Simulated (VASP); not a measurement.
VASP runs on CdS (space group P6_3mc) share one base input (PBE GGA, plane waves, VASP's PBE PAW potentials (set 64)) and change the settings named in each case.

POSCAR:
```
CdS
1
    4.1688400000     0.0000000000     0.0000000000
   -2.0844200000     3.6103210000     0.0000000000
    0.0000000000     0.0000000000     6.7796200000
Cd S
2 2
Direct
  0.6666670000   0.3333330000   0.5002200000
  0.3333330000   0.6666670000   0.0002200000
  0.6666670000   0.3333330000   0.8767800000
  0.3333330000   0.6666670000   0.3767800000
```

### INCAR
```
# general
SYSTEM   =  CdS
PREC     =  Accurate
ENCUT    =  300
LREAL    =  .FALSE.
LASPH    =  .TRUE.

# electronic loop
EDIFF    =  1E-6
NELM     =  100
ALGO     =  Normal
LMAXMIX  =  4

# smearing
ISMEAR   =  0
SIGMA    =  0.01

# functional
GGA      =  PE

# ions
ISIF     =  2

# output
LWAVE    =  .FALSE.
LCHARG   =  .FALSE.
```

KPOINTS:
```
Regular mesh
0
gamma
 9 9 5
0 0 0
```

POTCAR, in this order: Cd S (PBE.64 set). Program: vasp_std.

```
change                                                                                                                                      E(σ→0) (eV/atom)  pressure (GPa)
------------------------------------------------------------------------------------------------------------------------------------------  ----------------  --------------
base run                                                                                                                                             -3.0688            1.35
GGA removed, POTCAR Cd S (LDA.64 set)                                                                                                                -3.6857               …
GGA_COMPAT = .FALSE., LNONCOLLINEAR = .TRUE., LSORBIT = .TRUE., MAGMOM = 0.0 0.0 0.0 0.0 0.0 0.0 0.0 0.0 0.0 0.0 0.0 0.0, program vasp_ncl           -3.0831               …
KPOINTS 4×4×3 Γ-centred mesh                                                                                                                         -3.0606            1.43
```

Problem. Fill in the missing entries.

Solution. 
- GGA_COMPAT = .FALSE., LNONCOLLINEAR = .TRUE., LSORBIT = .TRUE., MAGMOM = 0.0 0.0 0.0 0.0 0.0 0.0 0.0 0.0 0.0 0.0 0.0 0.0, program vasp_ncl, pressure (GPa): 1.28
- GGA removed, POTCAR Cd S (LDA.64 set), pressure (GPa): -3.63

Energies of different potentials or functionals have different zeros.  At 300 eV the pressure can carry a Pulay error.

Left out are runs that ran out of time, are held back, or changed the cell or the kind of run, fixed moments of cells without a moment, rows past the twelfth, gaps on odd meshes, pressures of charged cells and columns that move by less than the noise.

The structure comes from a computed database's CdS entry (P6_3mc); how it stands against other phases isn't given here. The cell was not relaxed at this level.
